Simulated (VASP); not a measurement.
BN (space group P6_3mc): the band gap from VASP (plane waves, PAW) at several levels of theory. Gaps are without spin-orbit coupling. Each level names its cell: its own relaxed one, PBE's, or the starting one. A gap is the smallest over the k-mesh and a band path; hybrids may have named points in place of the path, and GW has the mesh alone.

```
level                  band gap (eV)
---------------------  -------------
PBEsol (own cell)               4.96
r2SCAN (own cell)               5.72
HSE06 (starting cell)           6.54
```

The cell of the PBEsol (own cell) run:

```
CELL_PARAMETERS angstrom
      2.54257     0.00000     0.00000
     -1.27129     2.20193     0.00000
      0.00000     0.00000     4.20545
ATOMIC_POSITIONS crystal
  B  0.66667 0.33333 0.99979
  B  0.33333 0.66667 0.49979
  N  0.66667 0.33333 0.62521
  N  0.33333 0.66667 0.12521
```

Only levels that ran to the end are used. Left out are those held back, those with too coarse a band path, GW runs whose mesh misses a band edge, hybrids' fits of cells that aren't cubic and levels without matching references; a question may draw on a part of the rest.

The structure comes from a computed database's BN entry (P6_3mc); how it stands against other phases isn't given here.
